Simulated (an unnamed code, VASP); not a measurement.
# Ta2NF2: VASP beside the unnamed code, part 2 of 2

Aim: how closely do two programs agree when they are given the same cell, functional and k mesh? The cell is taken from a series of runs on this material, whose earlier steps may have relaxed, scaled, displaced or heated it; both programs get it as it stands.

VASP 6.6.1 and the unnamed code.

So far: The structure; VASP: single point, PBE, pair 1; the unnamed code: single point, PBE, pair 1.

### 4. Differences

Known differences besides the potentials themselves: the unnamed code cuts the interaction across the vacuum, VASP repeats the sheet with a dipole correction (LDIPOL); the data sets hold 135 valence electrons in the unnamed code (on its default PAW (the set named soft_2) files) and 123 in VASP; the cutoff is 420 eV in the unnamed code and 520 eV in VASP. Total energies have different zeros and are not compared.

Forces on 7 of the 15 atoms, those with the largest forces and the largest differences (eV/Å; atoms numbered as in POSCAR):

```
atom         unnamed x, y, z            VASP x, y, z
 Ta4   -0.021, -0.273, 0.160   -0.019, -0.277, 0.199
 Ta5    -0.226, 0.155, 0.160    -0.230, 0.155, 0.199
 Ta6     0.247, 0.118, 0.160     0.249, 0.122, 0.199
 Ta7   0.226, -0.155, -0.160   0.230, -0.155, -0.199
 Ta8    0.021, 0.273, -0.160    0.019, 0.277, -0.199
 Ta9  -0.247, -0.118, -0.160  -0.249, -0.122, -0.199
 F10    0.013, 0.044, -0.020    0.013, 0.043, -0.001
```

The forces differ by 16 meV/Å r.m.s., which is 12.8 % of the r.m.s. force of 0.126 eV/Å (both taken over all components). Where the cell holds vacuum, a pressure given here is an average over it and none of the material.

### 5. Other set-ups

Further runs change the set-up of one program: the unnamed code's method, potentials or start, or VASP's data sets, cutoff or form of LDA. The table gives that difference for each run.

```
                                      run  r.m.s. force difference (meV/Å)
                                 as above                               16
VASP with the data sets N, Ta_sv_GW and F                              9.4
```

### 6. The unnamed code: single point, PBE, pair 2

With cell and atoms fixed, the geometry can't cause a difference; cores, projectors, grids and the points listed under the comparison can.

The cell is taken from a series of runs on this material, whose earlier steps may have relaxed, scaled, displaced or heated it; both programs get it as it stands.

File input.yaml:

```yaml
crystal:
  lattice:
    - [0.0, -5.720348101, 0.0]
    - [-4.953966774, -2.8601740506, 0.0]
    - [0.0, 0.0, -33.2]
  atoms:
    - { symbol: "N", position: [0.6666673157, 0.6666660176, 0.7054213662] }
    - { symbol: "N", position: [0.3333333333, 0.3333333333, 0.6987950205] }
    - { symbol: "N", position: [0.9999993509, 1.0000006491, 0.6921686747] }
    - { symbol: Ta, position: [0.3453321547, 0.6606676355, 0.6689362741] }
    - { symbol: Ta, position: [0.9940011865, 0.3453321547, 0.6689362745] }
    - { symbol: Ta, position: [0.6606670941, -0.0060000079, 0.6689362743] }
    - { symbol: Ta, position: [0.6726656978, 0.321334512, 0.7286540869] }
    - { symbol: Ta, position: [0.321334512, 0.0059994664, 0.7286540873] }
    - { symbol: Ta, position: [1.005999355, 0.6726668922, 0.7286540871] }
    - { symbol: F, position: [0.6730397772, 0.3205877844, 0.6287999517] }
    - { symbol: F, position: [0.3205877844, 0.0063735729, 0.6287996855] }
    - { symbol: F, position: [1.006371976, 0.6730395674, 0.6287998186] }
    - { symbol: F, position: [0.3460788822, 0.6602935561, 0.7687906759] }
    - { symbol: F, position: [0.9936271206, 0.3460788822, 0.7687904097] }
    - { symbol: F, position: [0.6602944595, -0.0063726695, 0.7687905428] }
  periodic: [true, true, false]
kpoints:
  mp_grid: { grid: [9, 9, 1] }
hamiltonian:
  xc: pbe
scf:
  occupations: { method: methfessel_paxton, width: 0.15 }
output:
  forces: true
  stress: true
  eigenvalues: true
```

The run is started by

```console
$ dft run input.yaml --threads 8 --pin off --max-ram 14336MiB --backend cpu --events-out ev --progress --plain --runs-dir out
```

Numbers of over 12 decimals in the logs are rounded to 6 here.

The program printed:

```text
[...]
Crystal: 15 atoms, lattice volume = 940.835 Å³
Basis set: ecut = 420 eV, 18519 PW (Γ), exchange–correlation on 80×80×450 points (8 copies of the dense FFT grid, shifted against one another)
Bands: 83, of which v1, the nominal top of the filled ones, is band 68 counted from 1 (67 counted from 0)
Symmetry: 6 space group operations
[...]
k-point 1: bands = [... 64 lower, -5.5457, -4.9985, -4.8498, -4.5637, -4.2349, -3.6347, -2.9902, -2.3845, ... 11 higher]
  k-point 2: bands = [... 64 lower, -5.6706, -4.5975, -4.3246, -4.0089, -3.8238, -3.2006, -3.1178, -2.6768, ... 11 higher]
  k-point 14: bands = [... 64 lower, -4.4789, -4.4789, -4.1579, -4.1579, -3.9428, -2.6738, -2.6738, -2.6399, ... 11 higher]
  ° read free of the cell's end (the report's vacuum.weakly_bound_levels)
[key lines of the parts left out:]
SCF converged after 7 iterations
Free energy (F): -65601.766349 eV
Fermi energy:    -3.769467 eV
P = ½ c Tr σ = -1.1332 N/m
```

Elapsed: 11 s, on 8 threads of Arm Neoverse V2, shared host; peak memory 3.5 GiB.

### 7. VASP: single point, PBE, pair 2

The same cell, functional, mesh and smearing now go to VASP, with its own data sets.

File INCAR:

```
SYSTEM = Ta2NF2
PREC = Accurate
ENCUT = 520
EDIFF = 1E-06
NELM = 120
ISMEAR = 1
SIGMA = 0.15
LREAL = .FALSE.
ALGO = Normal
GGA = PE
NBANDS = 76
LASPH = .TRUE.
LORBIT = 11
LWAVE = .FALSE.
LCHARG = .FALSE.
ISIF = 2
LDIPOL = .TRUE.
IDIPOL = 3
DIPOL = 0.5 0.5 0.699
LVHAR = .TRUE.
GGA_COMPAT = .FALSE.
NELMDL = -8
KPAR = 4
```

File POSCAR:

```
Ta2NF2
1.0
    0.0000000000     -5.7203481010      0.0000000000
   -4.9539667740     -2.8601740506      0.0000000000
    0.0000000000      0.0000000000    -33.2000000000
N Ta F
3 6 6
Direct
    0.6666660175      0.6666660176      0.7054213662
    0.3333326842      0.3333326843      0.6987950204
    0.9999993509      0.9999993510      0.6921686747
    0.3453317586      0.6606664804      0.6689361140
    0.9939998137      0.3453317587      0.6689361140
    0.6606664803      0.9939998138      0.6689361140
    0.6726655547      0.3213336099      0.7286539268
    0.3213336098      0.0059988882      0.7286539268
    0.0059988881      0.6726655548      0.7286539268
    0.6730386800      0.3205873595      0.6287996584
    0.3205873594      0.0063720134      0.6287996584
    0.0063720133      0.6730386800      0.6287996584
    0.3460780090      0.6602933552      0.7687903826
    0.9936266885      0.3460780091      0.7687903826
    0.6602933551      0.9936266886      0.7687903826
```

File KPOINTS:

```
Automatic mesh
0
Gamma
9 9 1
0 0 0
```

The projector-augmented-wave data sets are N, Ta_pv and F (PBE family, release 64).

The run is started by

```console
$ mpirun -np 4 vasp_std
```

The program printed:

```text
[... set-up lines as in an earlier step ...]
 entering main loop
       N       E                     dE             d eps       ncg     rms          rms(c)
DAV:   1     0.119310461709E+04    0.11931E+04   -0.59756E+04  2872   0.128E+03
DAV:   2     0.172619522411E+02   -0.11758E+04   -0.11474E+04  3136   0.326E+02
DAV:   3    -0.140299655593E+03   -0.15756E+03   -0.15578E+03  2728   0.119E+02
DAV:   4    -0.145638701632E+03   -0.53390E+01   -0.52745E+01  2760   0.234E+01
[...]
DAV:  25    -0.129578142447E+03   -0.49024E-05   -0.13478E-07  1744   0.878E-04    0.468E-04
DAV:  26    -0.129578145780E+03   -0.33324E-05   -0.18256E-07  1784   0.838E-04    0.194E-04
DAV:  27    -0.129578146086E+03   -0.30658E-06   -0.14936E-08  1552   0.454E-04
   1 F= -.12957815E+03 E0= -.12957773E+03  d E =-.124694E-02
```

From OUTCAR (step 7):

```text
  Total       -1.4640937     -1.4640937      2.0872021     -0.0000001     -0.0000000      0.0000000
  in kB       -2.4932500     -2.4932500      3.5543603     -0.0000001     -0.0000000      0.0000000
  external PRESSURE =      -0.4773799 kB  Pullay stress =       0.0000000 kB

 POSITION                                       TOTAL-FORCE (eV/Angst)
 -----------------------------------------------------------------------------------
     -3.30264     -5.72034    -23.41999        -0.000000     -0.000000      0.142790
     -1.65132     -2.86017    -23.19999        -0.000000     -0.000000      0.000000
     -4.95396     -8.58052    -22.98000        -0.000000     -0.000000     -0.142790
     -3.27292     -3.86504    -22.20868        -0.128849     -0.457567      0.445864
     -1.71076     -6.67373    -22.20868        -0.331840      0.340370      0.445864
     -4.92424     -6.62225    -22.20868         0.460689      0.117197      0.445864
     -1.59188     -4.76695    -24.19131         0.331840     -0.340370     -0.445864
     -0.02972     -1.85530    -24.19131         0.128849      0.457567     -0.445864
     -3.33236     -1.95826    -24.19131        -0.460689     -0.117197     -0.445864
     -1.58818     -4.76695    -20.87615        -0.001655      0.104380     -0.011781
     -0.03157     -1.85210    -20.87615        -0.089568     -0.053624     -0.011781
     -3.33421     -1.96146    -20.87615         0.091223     -0.050756     -0.011781
     -3.27107     -3.86824    -25.52384         0.089568      0.053624      0.011781
     -1.71446     -6.67373    -25.52384         0.001655     -0.104380      0.011781
     -4.92239     -6.61905    -25.52384        -0.091223      0.050756      0.011781
 -----------------------------------------------------------------------------------
    total drift:                               -0.043431     -0.075230      0.032421

  FREE ENERGIE OF THE ION-ELECTRON SYSTEM (eV)
  ---------------------------------------------------
  free  energy   TOTEN  =      -129.5781460861 eV

  energy  without entropy=     -129.5768991477  energy(sigma->0) =     -129.57773044

[... 2 parts as in an earlier step ...]

[... 1 further part left out ...]
[key lines of the parts left out:]
E-fermi :  -1.7890
```

The run ends at a pressure of -0.05 GPa, with forces up to 0.65 eV/Å.

### 8. Differences

What differs besides the data sets and the points named for the pairs above, as far as they apply: the data sets hold 135 valence electrons in the unnamed code (on its default PAW (the set named soft_2) files) and 123 in VASP. Total energies have different zeros and are not compared.

Forces on 7 of the 15 atoms, those with the largest forces and the largest differences (eV/Å; atoms numbered as in POSCAR):

```
atom         unnamed x, y, z            VASP x, y, z
  N3    0.000, 0.000, -0.136    0.000, 0.000, -0.143
 Ta4   -0.132, -0.451, 0.408   -0.129, -0.458, 0.446
 Ta5    -0.325, 0.340, 0.408    -0.332, 0.340, 0.446
 Ta6     0.457, 0.112, 0.408     0.461, 0.117, 0.446
 Ta7   0.325, -0.340, -0.408   0.332, -0.340, -0.446
 Ta8    0.132, 0.451, -0.408    0.129, 0.458, -0.446
 Ta9  -0.457, -0.112, -0.408  -0.461, -0.117, -0.446
```

The forces differ by 16 meV/Å r.m.s., which is 6.5 % of the r.m.s. force of 0.243 eV/Å (both taken over all components). Where the cell holds vacuum, a pressure given here is an average over it and none of the material.

### 9. The unnamed code: single point, PBE, pair 3

A single point takes one fixed geometry, so differences don't come from the geometry; what else differs is listed under the comparison.

The cell is taken from a series of runs on this material, whose earlier steps may have relaxed, scaled, displaced or heated it; both programs get it as it stands.

File input.yaml:

```yaml
crystal:
  lattice:
    - [0.0, -5.720348101, 0.0]
    - [-4.953966774, -2.8601740506, 0.0]
    - [0.0, 0.0, -33.2]
  atoms:
    - { symbol: "N", position: [0.6666676107, 0.6666657226, 0.7084332687] }
    - { symbol: "N", position: [0.3333333333, 0.3333333334, 0.6987949476] }
    - { symbol: "N", position: [0.9999990559, 1.0000009441, 0.6891566265] }
    - { symbol: Ta, position: [0.3507861644, 0.6579408032, 0.668936274] }
    - { symbol: Ta, position: [0.9912744531, 0.3507861644, 0.6689362745] }
    - { symbol: Ta, position: [0.6579400156, -0.0087272842, 0.6689362743] }
    - { symbol: Ta, position: [0.6753925301, 0.3158805023, 0.7286540869] }
    - { symbol: Ta, position: [0.3158805023, 0.0087264966, 0.7286540874] }
    - { symbol: Ta, position: [1.0087263345, 0.6753942674, 0.7286540871] }
    - { symbol: F, position: [0.6759366457, 0.3147943531, 0.6288000122] }
    - { symbol: F, position: [0.3147943531, 0.0092706515, 0.628799625] }
    - { symbol: F, position: [1.0092683287, 0.6759363404, 0.6287998186] }
    - { symbol: F, position: [0.3518723135, 0.6573966877, 0.7687907363] }
    - { symbol: F, position: [0.9907303573, 0.3518723135, 0.7687903492] }
    - { symbol: F, position: [0.6573980017, -0.0092693375, 0.7687905428] }
  periodic: [true, true, false]
kpoints:
  mp_grid: { grid: [9, 9, 1] }
hamiltonian:
  xc: pbe
scf:
  occupations: { method: methfessel_paxton, width: 0.15 }
output:
  forces: true
  stress: true
  eigenvalues: true
```

The run is started by

```console
$ dft run input.yaml --threads 8 --pin off --max-ram 14336MiB --backend cpu --events-out ev --progress --plain --runs-dir out
```

The program printed:

```text
[...]
Crystal: 15 atoms, lattice volume = 940.835 Å³
Basis set: ecut = 420 eV, 18519 PW (Γ), exchange–correlation on 80×80×450 points (8 copies of the dense FFT grid, shifted against one another)
Bands: 83, of which v1, the nominal top of the filled ones, is band 68 counted from 1 (67 counted from 0)
Symmetry: 6 space group operations
[...]
k-point 1: bands = [... 64 lower, -5.6556, -5.1152, -4.9669, -4.6862, -4.2620, -3.7344, -3.2714, -2.4340, ... 11 higher]
  k-point 2: bands = [... 64 lower, -5.7575, -4.7223, -4.4615, -4.0738, -3.9367, -3.3614, -3.2884, -2.7253, ... 11 higher]
  k-point 14: bands = [... 64 lower, -4.6717, -4.6717, -4.2269, -4.2269, -3.9250, -2.7725, -2.7725, -2.6953, ... 11 higher]
  ° read free of the cell's end (the report's vacuum.weakly_bound_levels)
[key lines of the parts left out:]
SCF converged after 7 iterations
Free energy (F): -65601.759802 eV
Fermi energy:    -3.896647 eV
P = ½ c Tr σ = -2.1393 N/m
```

It took 10 s on 8 threads of Arm Neoverse V2, shared host; peak memory 3.5 GiB.

### 10. VASP: single point, PBE, pair 3

The same cell, functional, mesh and smearing now go to VASP, with its own data sets.

INCAR is that of step 7.

File POSCAR:

```
Ta2NF2
1.0
    0.0000000000     -5.7203481010      0.0000000000
   -4.9539667740     -2.8601740506      0.0000000000
    0.0000000000      0.0000000000    -33.2000000000
N Ta F
3 6 6
Direct
    0.6666657225      0.6666657226      0.7084332687
    0.3333323892      0.3333323893      0.6987949476
    0.9999990559      0.9999990560      0.6891566265
    0.3507855883      0.6579391231      0.6689360412
    0.9912724563      0.3507855884      0.6689360412
    0.6579391230      0.9912724564      0.6689360412
    0.6753923221      0.3158791902      0.7286538540
    0.3158791901      0.0087256555      0.7286538540
    0.0087256554      0.6753923222      0.7286538540
    0.6759350497      0.3147937350      0.6287995855
    0.3147937349      0.0092683831      0.6287995855
    0.0092683830      0.6759350498      0.6287995855
    0.3518710435      0.6573963955      0.7687903097
    0.9907297287      0.3518710436      0.7687903097
    0.6573963954      0.9907297288      0.7687903097
```

KPOINTS is that of step 7.

The run is started by

```console
$ mpirun -np 4 vasp_std
```

The program printed:

```text
[... set-up lines as in an earlier step ...]
 entering main loop
       N       E                     dE             d eps       ncg     rms          rms(c)
DAV:   1     0.119343056079E+04    0.11934E+04   -0.59739E+04  2864   0.128E+03
DAV:   2     0.164276889929E+02   -0.11770E+04   -0.11493E+04  3152   0.326E+02
DAV:   3    -0.140265535675E+03   -0.15669E+03   -0.15501E+03  2720   0.119E+02
DAV:   4    -0.145526528605E+03   -0.52610E+01   -0.51931E+01  2784   0.233E+01
[...]
DAV:  26    -0.129571489959E+03   -0.45624E-05   -0.17109E-07  1768   0.689E-04    0.325E-04
DAV:  27    -0.129571491231E+03   -0.12719E-05   -0.51405E-08  1712   0.493E-04    0.207E-04
DAV:  28    -0.129571491503E+03   -0.27189E-06   -0.13398E-08  1368   0.329E-04
   1 F= -.12957149E+03 E0= -.12957307E+03  d E =0.473487E-02
```

Parts of OUTCAR (step 10):

```text
  Total       -3.2499213     -3.2499213      3.7781520     -0.0000002     -0.0000000      0.0000000
  in kB       -5.5343904     -5.5343904      6.4339306     -0.0000003     -0.0000000      0.0000000
  external PRESSURE =      -1.5449501 kB  Pullay stress =       0.0000000 kB

 POSITION                                       TOTAL-FORCE (eV/Angst)
 -----------------------------------------------------------------------------------
     -3.30264     -5.72034    -23.51998        -0.000000     -0.000000      0.499947
     -1.65132     -2.86017    -23.19999        -0.000000     -0.000000     -0.000000
     -4.95396     -8.58051    -22.88000        -0.000000     -0.000000     -0.499947
     -3.25941     -3.88844    -22.20868        -0.337573     -0.636179      0.805668
     -1.73778     -6.67373    -22.20868        -0.382161      0.610436      0.805668
     -4.91073     -6.59885    -22.20868         0.719734      0.025743      0.805668
     -1.56486     -4.76695    -24.19131         0.382161     -0.610436     -0.805668
     -0.04323     -1.83190    -24.19131         0.337573      0.636179     -0.805668
     -3.34587     -1.98165    -24.19131        -0.719734     -0.025743     -0.805668
     -1.55948     -4.76695    -20.87615        -0.065450      0.211198     -0.025453
     -0.04592     -1.82724    -20.87615        -0.150178     -0.162280     -0.025453
     -3.34856     -1.98631    -20.87615         0.215628     -0.048918     -0.025453
     -3.25672     -3.89309    -25.52384         0.150178      0.162280      0.025453
     -1.74316     -6.67373    -25.52384         0.065450     -0.211198      0.025453
     -4.90804     -6.59420    -25.52384        -0.215628      0.048918      0.025453
 -----------------------------------------------------------------------------------
    total drift:                               -0.063121     -0.109334      0.046368

  FREE ENERGIE OF THE ION-ELECTRON SYSTEM (eV)
  ---------------------------------------------------
  free  energy   TOTEN  =      -129.5714915032 eV

  energy  without entropy=     -129.5762263727  energy(sigma->0) =     -129.57306979

[... 2 parts as in an earlier step ...]

[... 1 further part left out ...]
[key lines of the parts left out:]
E-fermi :  -1.9163
```

The run ends at a pressure of -0.15 GPa, with forces up to 1.1 eV/Å.

### 11. Side by side

What differs besides the data sets and the points named for the pairs above, as far as they apply: the data sets hold 135 valence electrons in the unnamed code (on its default PAW (the set named soft_2) files) and 123 in VASP. Total energies have different zeros and are not compared.

Forces on 7 of the 15 atoms, those with the largest forces and the largest differences (eV/Å; atoms numbered as in POSCAR):

```
atom         unnamed x, y, z            VASP x, y, z
  N3    0.000, 0.000, -0.494    0.000, 0.000, -0.500
 Ta4   -0.342, -0.627, 0.770   -0.338, -0.636, 0.806
 Ta5    -0.372, 0.609, 0.770    -0.382, 0.610, 0.806
 Ta6     0.714, 0.018, 0.770     0.720, 0.026, 0.806
 Ta7   0.372, -0.609, -0.770   0.382, -0.610, -0.806
 Ta8    0.342, 0.627, -0.770    0.338, 0.636, -0.806
 Ta9  -0.714, -0.018, -0.770  -0.720, -0.026, -0.806
```

The forces differ by 15 meV/Å r.m.s., which is 3.6 % of the r.m.s. force of 0.416 eV/Å (both taken over all components). Where the cell holds vacuum, a pressure given here is an average over it and none of the material.

### 12. Summary of results

| Item | Value |
| --- | --- |
| r.m.s. force difference (single point, PBE, pair 1) | 16 meV/Å |
| r.m.s. force difference (single point, PBE, pair 2) | 6.5 % of the r.m.s. force |
| r.m.s. force difference (single point, PBE, pair 3) | 3.6 % of the r.m.s. force |

The r.m.s. force difference is 6.5 % of the r.m.s. force (single point, PBE, pair 2), beyond the 3 % picked in this series as the mark of a large difference. The data sets hold unlike numbers of valence electrons (135 in the unnamed code and 123 in VASP), so part of the differences may come from the potentials. Single point, PBE, pair 1, VASP with the data sets N, Ta_sv_GW and F: r.m.s. force difference goes from 16 to 9.4 meV/Å. What causes the difference of the single point, PBE, pair 2 pair stays open here. What causes the difference of the single point, PBE, pair 3 pair stays open here. 1 further pair of this series is not shown here. How closely two codes agree says nothing of how well the functional describes the real material.

[Lines on the potential files, build, host, timing and source positions are cut from VASP's logs without a mark.]

[Logs are printed without paths, hosts, clocks, repeated set-up lines and the standing remarks that a program may print on its own settings, such as how far it seeks lower states.]

[Hosts, paths, dates, database ids (printed as entryN), source tags and the programs' standing remarks are cut or masked in the printed files.]

[VASP runs that did not converge can be left out without a line of their own.]
